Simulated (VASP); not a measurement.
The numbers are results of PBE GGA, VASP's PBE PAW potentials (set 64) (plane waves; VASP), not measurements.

VASP input:

INCAR:
```
# general
SYSTEM =TiSe2
PREC   =Accurate
ENCUT  =480
LREAL  =.FALSE.
LASPH  =.TRUE.   # aspherical one-centre terms

# electronic loop
EDIFF  =1E-7   # SCF stop (eV)
NELM   =100   # most electronic steps
ALGO   =Normal   # blocked Davidson
LMAXMIX=4   # l cut-off of mixed one-centre charges

# smearing
ISMEAR =1   # Methfessel-Paxton
SIGMA  =0.1   # width (eV)

# functional
GGA    =PE   # PBE

# ions
IBRION =2   # conjugate gradients
NSW    =40   # most ionic steps
ISIF   =3   # ions, shape and volume
EDIFFG =-0.01   # ionic stop
PSTRESS=50   # kbar

# output
LWAVE  =.FALSE.
LCHARG =.FALSE.
```

### KPOINTS
```
Automatic
0
gamma
  10 10 4
0 0 0
```

### POSCAR
```
TiSe2
1
    1.7701073043    -3.0659158563     0.0000000000
    1.7701073043     3.0659158563     0.0000000000
   -0.0000000000     0.0000000000     6.5590926746
Ti Se
1 2
Direct
  0.0000000000   0.0000000000   0.0000000000
  0.3333330000   0.6666670000   0.2361945478
  0.6666670000   0.3333330000   0.7638054522
```

POTCAR, in this order: Ti_sv Se (PBE.64 set). Program: vasp_std.

**Question.** What will the output report for the number of irreducible k-points (NKPTS), number of bands (NBANDS), largest plane-wave count, number of space-group operations, FFT grid (NGX, NGY, NGZ)?

**Answer.** 
The number of irreducible k-points (NKPTS) comes out as 50 and the number of bands (NBANDS) is 16. The largest plane-wave count is 1727, the number of space-group operations comes out as 12 and the FFT grid (NGX, NGY, NGZ) is 28 × 28 × 48.

The compound is TiSe2 in the 1T layered structure. This run relaxes it under an external pressure of 5 GPa. Symmetry was kept, so distortions that lower it aren't found.
